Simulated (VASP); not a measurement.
Write the native input for VASP 6.6.1 that does the following.

- Task: band structure
- Functional: RPBE
- Dispersion: D3
- Potentials or basis: VASP PAW PBE potentials, release 64 (Fe, Ir, O)
- Cutoff: 520 eV
- k mesh: 9 × 9 × 9
- Occupations: fermi-dirac, width 0.02 eV
- Spin: collinear spin, antiferromagnetic start
- Starting moments: [3.0, -0.6, 0.0] μB
- Hubbard terms: Fe d U = 6.2 eV, Ir d U = 2 eV
- Further INCAR settings: ALGO = Conjugate; EDIFF = 1e-06

The system is FeIrO.

```
Fe Ir O
1.0
     3.58375    0.00000    0.00000
    -1.79188    3.10362    0.00000
     0.00000    0.00000    3.07765
Fe Ir O
1 1 1
Direct
  0.00000 0.00000 0.50000
  0.33333 0.66667 0.50000
  0.66667 0.33333 0.00000
```

The cell was built by a generator and needn't be a form met in nature.

These files were run (other wordings do the same):

POSCAR

```
FeIrO
3.5838
    0.999987058430      0.000000000000      0.000000000000
   -0.499993529215      0.866014194430      0.000000000000
    0.000000000000      0.000000000000      0.858767953011
Fe Ir O
1 1 1
Direct
    0.0000000000      0.0000000000      0.5000000000
    0.3333333300      0.6666666700      0.5000000000
    0.6666666700      0.3333333300      0.0000000000
```

INCAR.step1

```
PREC = Accurate ; ENCUT = 520
EDIFF = 1E-6 ; ISMEAR = -1
SIGMA = 0.02 ; LREAL = F
LASPH = T ; NELM = 100
ALGO = Conjugate ; ISIF = 2
LWAVE = F ; LCHARG = T
ISPIN = 2 ; MAGMOM = 3 -0.6 0
LORBIT = 11 ; LMAXMIX = 4
LDAU = T ; LDAUTYPE = 2
LDAUL = 2 2 -1 ; LDAUU = 6.2 2 0
LDAUJ = 0 0 0 ; LDAUPRINT = 1
GGA = RP ; IVDW = 11
```

KPOINTS.step1

```
Automatic mesh
0
Gamma
  9 9 9
```

INCAR.step2

```
PREC = Accurate ; ENCUT = 520
EDIFF = 1E-6 ; ISMEAR = 0
SIGMA = 0.05 ; LREAL = F
LASPH = T ; NELM = 100
ALGO = Conjugate ; ISIF = 2
LWAVE = F ; LCHARG = F
ISPIN = 2 ; MAGMOM = 3 -0.6 0
LORBIT = 11 ; LMAXMIX = 4
LDAU = T ; LDAUTYPE = 2
LDAUL = 2 2 -1 ; LDAUU = 6.2 2 0
LDAUJ = 0 0 0 ; LDAUPRINT = 1
GGA = RP ; IVDW = 11
ICHARG = 11
```

KPOINTS.step2

```
path GMKGALHA,LM,KH
15
line-mode
reciprocal
 0.0000000000  0.0000000000  0.0000000000  G
 0.5000000000  0.0000000000  0.0000000000  M

 0.5000000000  0.0000000000  0.0000000000  M
 0.3333333333  0.3333333333  0.0000000000  K

 0.3333333333  0.3333333333  0.0000000000  K
 0.0000000000  0.0000000000  0.0000000000  G

 0.0000000000  0.0000000000  0.0000000000  G
 0.0000000000  0.0000000000  0.5000000000  A

 0.0000000000  0.0000000000  0.5000000000  A
 0.5000000000  0.0000000000  0.5000000000  L

 0.5000000000  0.0000000000  0.5000000000  L
 0.3333333333  0.3333333333  0.5000000000  H

 0.3333333333  0.3333333333  0.5000000000  H
 0.0000000000  0.0000000000  0.5000000000  A

 0.5000000000  0.0000000000  0.5000000000  L
 0.5000000000  0.0000000000  0.0000000000  M

 0.3333333333  0.3333333333  0.0000000000  K
 0.3333333333  0.3333333333  0.5000000000  H
```

Potentials or basis: VASP PAW PBE potentials, release 64 (Fe, Ir, O).

Command:

```console
$ cat potpaw_PBE.64/Fe/POTCAR potpaw_PBE.64/Ir/POTCAR potpaw_PBE.64/O/POTCAR > POTCAR
$ cp INCAR.step1 INCAR
$ cp KPOINTS.step1 KPOINTS
$ mpirun -np 1 vasp_std > vasp.out
$ cp INCAR.step2 INCAR
$ cp KPOINTS.step2 KPOINTS
$ mpirun -np 1 vasp_std > vasp.out
```

It gave:

- Band gap along the path: none (metal or under the smearing width)
- Net moment: 4.72 μB per cell
- Dispersion energy per atom: -0.718 eV

Caveat: the log is that of the step along the path at fixed density, whose energy, stress, charges and moments have no meaning; spin-orbit coupling is left out, which moves the levels of the heavy elements; a cell with one magnetic atom can't hold antiferromagnetic order, which such compounds often take.

It took 2.5 min on 1 thread of Intel(R) Xeon(R) Platinum 8375C CPU @ 2.90GHz (Ice Lake), on a shared host, peak memory 0.4 GiB.
